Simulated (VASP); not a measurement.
Given:

```
TaC
1.0
    0.00000     2.25405     2.25405
    2.25405     0.00000     2.25405
    2.25405     2.25405     0.00000
Ta C
1 1
Direct
  0.00000   0.00000   0.00000
  0.50000   0.50000   0.50000
```

All values below come from LDA (Ceperley-Alder, Perdew-Zunger), VASP's LDA PAW potentials (set 64) (plane waves; VASP 6.6.1). Run with 520 eV cut-off, 14×14×14 Γ-centred mesh, first-order Methfessel-Paxton smearing of 0.10 eV, potentials Ta_pv C.

Give the stress tensor in GPa (positive for a compressed cell).

```
-18.44    0.00    0.00
  0.00  -18.44    0.00
  0.00    0.00  -18.44
```
The pressure is its mean diagonal, -18.44 GPa.

The compound is TaC in the rock salt structure. This cell is one point of a volume scan, at 1.06 of the reference volume. The electron count is odd and the run is not spin-polarised, which forces a metal.
